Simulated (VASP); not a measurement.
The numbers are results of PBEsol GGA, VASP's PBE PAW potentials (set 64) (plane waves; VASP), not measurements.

VASP input:

**POSCAR**
```
KI
1.0
  0.0000000000   2.8858091265   2.8858091265
  2.8858091265   0.0000000000   2.8858091265
  2.8858091265   2.8858091265   0.0000000000
K I
1 1
Direct
  0.0000000000   0.0000000000   0.0000000000
  0.5000000000   0.5000000000   0.5000000000
```

KPOINTS:
```
Automatic mesh
0
Gamma
8 8 8
0 0 0
```

**INCAR**
```
# general
SYSTEM =KI
PREC   =Accurate
ENCUT  =500   # plane-wave cut-off (eV)
LREAL  =.FALSE.   # projection in real space or not
LASPH  =.TRUE.

# electronic loop
EDIFF  =1E-6
NELM   =100
ALGO   =Normal
LMAXMIX=4   # l cut-off of mixed one-centre charges

# smearing
ISMEAR =0
SIGMA  =0.05   # width (eV)

# functional
GGA    =PS   # PBEsol

# ions
IBRION =2
NSW    =40   # most ionic steps
ISIF   =3
EDIFFG =-0.02   # ionic stop
PSTRESS=450   # kbar

# output
LWAVE  =.FALSE.
LCHARG =.FALSE.
```

POTCAR, in this order: K_sv I (PBE.64 set). Program: vasp_std.

The resulting files:

OUTCAR:
```
 ion  position               nearest neighbor table
   1  0.000  0.000  0.000-   2 2.89   2 2.89   2 2.89   2 2.89   2 2.89   2 2.89
   2  0.500  0.500  0.500-   1 2.89   1 2.89   1 2.89   1 2.89   1 2.89   1 2.89
  LATTYP: Found a face centered cubic cell.
 ALAT       =     5.7716182530
 Subroutine PRICEL returns:
 Original cell was already a primitive cell.
 Subroutine GETGRP returns: Found 48 space group operations
The static configuration has the point symmetry O_h .
The dynamic configuration has the point symmetry O_h .
 Subroutine INISYM returns: Found 48 space group operations
 Subroutine IBZKPT returns following result:
 Found     29 irreducible k-points:

 Following reciprocal coordinates:
            Coordinates               Weight
  0.000000  0.000000  0.000000      1.000000
  0.125000  0.000000  0.000000      8.000000
  0.250000  0.000000  0.000000      8.000000
  0.375000  0.000000  0.000000      8.000000
  0.500000  0.000000  0.000000      4.000000
  0.125000  0.125000  0.000000      6.000000
  0.250000  0.125000  0.000000     24.000000
  0.375000  0.125000  0.000000     24.000000
  0.500000  0.125000  0.000000     24.000000
 -0.375000  0.125000  0.000000     24.000000
 -0.250000  0.125000  0.000000     24.000000
 -0.125000  0.125000  0.000000     12.000000
  0.250000  0.250000  0.000000      6.000000
  0.375000  0.250000  0.000000     24.000000
  0.500000  0.250000  0.000000     24.000000
 -0.375000  0.250000  0.000000     24.000000
 -0.250000  0.250000  0.000000     12.000000
  0.375000  0.375000  0.000000      6.000000
  0.500000  0.375000  0.000000     24.000000
 -0.375000  0.375000  0.000000     12.000000
  0.500000  0.500000  0.000000      3.000000
  0.375000  0.250000  0.125000     24.000000
  0.500000  0.250000  0.125000     48.000000
 -0.375000  0.250000  0.125000     24.000000
  0.500000  0.375000  0.125000     24.000000
 -0.375000  0.375000  0.125000     48.000000
 -0.250000  0.375000  0.125000     24.000000
 -0.375000  0.500000  0.125000     12.000000
 -0.250000  0.500000  0.250000      6.000000
   k-points           NKPTS =     29   k-points in BZ     NKDIM =     29   number of bands    NBANDS=     12
   number of dos      NEDOS =    301   number of ions     NIONS =      2
   total plane-waves  NPLWV =  27000
   dimension x,y,z NGX =    30 NGY =   30 NGZ =   30
   dimension x,y,z NGXF=    60 NGYF=   60 NGZF=   60
   ions per type =               1   1
   PREC   = accura    normal or accurate (medium, high low for compatibility)
   ISTART =      0    job   : 0-new  1-cont  2-samecut
   ICHARG =      2    charge: 1-file 2-atom 10-const
   ISPIN  =      1    spin polarized calculation?
   LNONCOLLINEAR =      F non collinear calculations
   LSORBIT =      F    spin-orbit coupling
   INIWAV =      1    electr: 0-lowe 1-rand  2-diag
   ENCUT  =  500.0 eV  36.75 Ry    6.06 a.u.   7.44  7.44  7.44*2*pi/ulx,y,z
   NELM   =    100;   NELMIN=  2; NELMDL= -5     # of ELM steps
   EDIFF  = 0.1E-05   stopping-criterion for ELM
   LREAL  =      F    real-space projection
   NLSPLINE    = F    spline interpolate recip. space projectors
   LMAXMIX     =    4 max onsite mixed and CHGCAR
   VOSKOWN=      0    Vosko Wilk Nusair interpolation
   EDIFFG = -.2E-01   stopping-criterion for IOM
   NSW    =     40    number of steps for IOM
   NBLOCK =      1;   KBLOCK =     40    inner block; outer block
   IBRION =      2    ionic relax: 0-MD 1-quasi-New 2-CG
   NFREE  =      1    steps in history (QN), initial steepest desc. (CG)
   ISIF   =      3    stress and relaxation
   ISYM   =      2    0-nonsym 1-usesym 2-fastsym
   TEIN   =    0.0    initial temperature
   TEBEG  =    0.0;   TEEND  =   0.0 temperature during run
   SMASS  =  -3.00    Nose mass-parameter (am)
...
```

OSZICAR:
```
       N       E                     dE             d eps       ncg     rms          rms(c)
DAV:   1     0.975738784261E+02    0.97574E+02   -0.72921E+03   696   0.120E+03
DAV:   2     0.735829815401E+00   -0.96838E+02   -0.89972E+02   860   0.275E+02
DAV:   3    -0.368043997110E+01   -0.44163E+01   -0.43914E+01   904   0.522E+01
DAV:   4    -0.385985250963E+01   -0.17941E+00   -0.17922E+00  1116   0.101E+01
DAV:   5    -0.386187685596E+01   -0.20243E-02   -0.20243E-02   908   0.111E+00    0.129E+01
DAV:   6    -0.379173448201E+01    0.70142E-01   -0.87589E-02   840   0.233E+00    0.829E+00
DAV:   7    -0.378462480888E+01    0.71097E-02   -0.13324E-01   880   0.260E+00    0.612E-01
DAV:   8    -0.378143891523E+01    0.31859E-02   -0.26198E-02   832   0.153E+00    0.173E-01
DAV:   9    -0.378154133298E+01   -0.10242E-03   -0.12444E-03   916   0.302E-01    0.728E-02
DAV:  10    -0.378156090795E+01   -0.19575E-04   -0.88268E-05   916   0.897E-02    0.614E-02
DAV:  11    -0.378155924473E+01    0.16632E-05   -0.30881E-05   904   0.623E-02    0.154E-02
DAV:  12    -0.378155851844E+01    0.72629E-06   -0.25584E-06   860   0.154E-02
   1 F= 0.97184715E+01 E0= 0.97184715E+01  d E =0.971847E+01
       N       E                     dE             d eps       ncg     rms          rms(c)
DAV:   1    -0.842686552912E+01   -0.46453E+01   -0.24740E+02   844   0.181E+02    0.427E+01
DAV:   2    -0.492565686716E+00    0.79343E+01   -0.12997E+01   792   0.468E+01    0.953E+00
DAV:   3     0.142206987647E+01    0.19146E+01   -0.70904E+00  1176   0.232E+01    0.529E+00
DAV:   4     0.143258606412E+01    0.10516E-01   -0.29838E-01  1096   0.353E+00    0.353E+00
DAV:   5     0.137629099024E+01   -0.56295E-01   -0.16609E-01  1096   0.225E+00    0.110E+00
DAV:   6     0.136874045654E+01   -0.75505E-02   -0.68121E-03  1008   0.649E-01    0.353E-01
DAV:   7     0.136789040484E+01   -0.85005E-03   -0.35419E-03  1176   0.505E-01    0.137E-01
DAV:   8     0.136789318443E+01    0.27796E-05   -0.95384E-05   808   0.112E-01    0.957E-02
DAV:   9     0.136790883831E+01    0.15654E-04   -0.47481E-05   828   0.966E-02    0.972E-03
DAV:  10     0.136790789091E+01   -0.94740E-06   -0.11360E-05  1048   0.233E-02    0.522E-03
DAV:  11     0.136790791785E+01    0.26937E-07   -0.10478E-07   472   0.403E-03
   2 F= 0.10918726E+02 E0= 0.10918767E+02  d E =0.120025E+01
       N       E                     dE             d eps       ncg     rms          rms(c)
DAV:   1    -0.648701106333E+01   -0.78549E+01   -0.10647E+02   736   0.120E+02    0.195E+01
DAV:   2    -0.415277599165E+01    0.23342E+01   -0.11253E+01  1048   0.310E+01    0.143E+01
DAV:   3    -0.313345965388E+01    0.10193E+01   -0.12184E+00  1184   0.102E+01    0.135E+01
DAV:   4    -0.283318786232E+01    0.30027E+00   -0.69499E-01  1144   0.584E+00    0.650E+00
DAV:   5    -0.279458405122E+01    0.38604E-01   -0.38120E-01  1184   0.434E+00    0.667E-01
DAV:   6    -0.279618115968E+01   -0.15971E-02   -0.62583E-03   820   0.649E-01    0.304E-01
DAV:   7    -0.279685478289E+01   -0.67362E-03   -0.14713E-03  1120   0.177E-01    0.696E-02
DAV:   8    -0.279684240630E+01    0.12377E-04   -0.51635E-05   828   0.824E-02    0.549E-02
DAV:   9    -0.279683914493E+01    0.32614E-05   -0.14303E-05  1112   0.278E-02    0.475E-03
DAV:  10    -0.279683882200E+01    0.32293E-06   -0.36813E-07   520   0.844E-03
   3 F= 0.94803921E+01 E0= 0.94803921E+01  d E =-.238079E+00
       N       E                     dE             d eps       ncg     rms          rms(c)
DAV:   1    -0.270432027307E+01    0.92519E-01   -0.12499E-01   780   0.406E+00    0.434E-01
DAV:   2    -0.270086275089E+01    0.34575E-02   -0.10112E-02   860   0.114E+00    0.290E-01
DAV:   3    -0.269954551286E+01    0.13172E-02   -0.45581E-03  1208   0.647E-01    0.226E-01
DAV:   4    -0.269961568963E+01   -0.70177E-04   -0.15892E-04   844   0.177E-01    0.753E-02
DAV:   5    -0.269961316237E+01    0.25273E-05   -0.15487E-04  1176   0.886E-02    0.214E-02
DAV:   6    -0.269961575991E+01   -0.25975E-05   -0.26527E-06   816   0.143E-02    0.134E-02
DAV:   7    -0.269961749407E+01   -0.17342E-05   -0.80228E-07   660   0.597E-03    0.172E-03
DAV:   8    -0.269961748017E+01    0.13908E-07   -0.21497E-07   412   0.382E-03
   4 F= 0.94783813E+01 E0= 0.94783813E+01  d E =-.240090E+00
       N       E                     dE             d eps       ncg     rms          rms(c)
DAV:   1    -0.267444185737E+01    0.25176E-01   -0.83196E-03   788   0.105E+00    0.111E-01
DAV:   2    -0.267421221743E+01    0.22964E-03   -0.67618E-04   880   0.293E-01    0.765E-02
DAV:   3    -0.267412339950E+01    0.88818E-04   -0.29822E-04  1204   0.165E-01    0.593E-02
DAV:   4    -0.267412961303E+01   -0.62135E-05   -0.10026E-05   844   0.443E-02    0.204E-02
DAV:   5    -0.267413027880E+01   -0.66578E-06   -0.11331E-05  1156   0.237E-02    0.553E-03
DAV:   6    -0.267413056364E+01   -0.28484E-06   -0.13935E-07   436   0.352E-03
   5 F= 0.94783483E+01 E0= 0.94783483E+01  d E =-.240123E+00
```

OUTCAR:
```
------------------------ aborting loop because EDIFF is reached ----------------------------------------
  FORCE on cell =-STRESS in cart. coord.  units (eV):
  Direction    XX          YY          ZZ          XY          YZ          ZX
  --------------------------------------------------------------------------------------
  Total       12.1852519     12.1852519     12.1852519     -0.0000000     -0.0000000      0.0000000
  in kB      451.2135657    451.2135657    451.2135657     -0.0000000     -0.0000000      0.0000000
  external PRESSURE =       1.2135657 kB  Pullay stress =     450.0000000 kB
  volume of cell :       43.27
      direct lattice vectors                 reciprocal lattice vectors
     0.000000000  2.786405484  2.786405484    -0.179442656  0.179442656  0.179442656
     2.786405484  0.000000000  2.786405484     0.179442656 -0.179442656  0.179442656
     2.786405484  2.786405484  0.000000000     0.179442656  0.179442656 -0.179442656
  FREE ENERGIE OF THE ION-ELECTRON SYSTEM (eV)
  ---------------------------------------------------
  free  energy   TOTEN  =        -2.6741305636 eV

  energy  without entropy=       -2.6741305636  energy(sigma->0) =       -2.67413056
  enthalpy is  TOTEN    =         9.4783483351 eV   P V=       12.1524788988

 reached required accuracy - stopping structural energy minimisation
```
(Selected blocks of OUTCAR.)

### CONTCAR
```
KI
   1.00000000000000
     0.0000000000000000    2.7864054840302064    2.7864054840302064
     2.7864054840302064    0.0000000000000000    2.7864054840302064
     2.7864054840302064    2.7864054840302064    0.0000000000000000
  K               I
     1     1
Direct
     0.0000000000000000    0.0000000000000000    0.0000000000000000
     0.5000000000000000    0.5000000000000000    0.5000000000000000
```

### OUTCAR
```
 val. band max:        5.6370669258   @ k =   0.0000   0.0000   0.0000

 cond. band min:       7.6567136309   @ k =   0.5000   0.5000   0.0000


 Fermi energy:         5.9663031480

 k-point     1 :       0.0000    0.0000    0.0000
  band No.  band energies     occupation
      1     -22.8087      2.00000
      2      -7.0971      2.00000
      3      -6.4853      2.00000
      4      -6.4853      2.00000
      5      -6.4853      2.00000
      6       5.6371      2.00000
      7       5.6371      2.00000
      8       5.6371      2.00000
      9      10.3929      0.00000
     10      10.3929      0.00000
     11      10.3929      0.00000
     12      11.8549      0.00000

 k-point     2 :       0.1250    0.0000    0.0000
  band No.  band energies     occupation
      1     -22.7941      2.00000
      2      -7.6515      2.00000
      3      -6.4838      2.00000
      4      -6.4838      2.00000
      5      -5.8310      2.00000
      6       4.7954      2.00000
      7       5.2658      2.00000
      8       5.2658      2.00000
      9      10.3673      0.00000
     10      10.7298      0.00000
     11      10.7298      0.00000
     12      12.5047      0.00000

 k-point     3 :       0.2500    0.0000    0.0000
  band No.  band energies     occupation
      1     -22.7586      2.00000
      2      -8.2634      2.00000
      3      -6.4796      2.00000
      4      -6.4796      2.00000
      5      -4.9419      2.00000
      6       3.2677      2.00000
      7       4.5596      2.00000
      8       4.5596      2.00000
      9      10.3973      0.00000
     10      11.5986      0.00000
     11      11.5986      0.00000
     12      14.1224      0.00000

 k-point     4 :       0.3750    0.0000    0.0000
  band No.  band energies     occupation
      1     -22.7226      2.00000
      2      -8.6647      2.00000
      3      -6.4746      2.00000
      4      -6.4746      2.00000
      5      -4.1852      2.00000
      6       2.0022      2.00000
...
```

Energy and stress use the plane-wave basis of the starting cell. Unless said otherwise, spin-orbit coupling is left out, though it shifts the bands of the heavy elements here.

The compound is KI in the rock salt structure. This run relaxes it under an external pressure of 45 GPa. Symmetry was kept, so distortions that lower it aren't found.
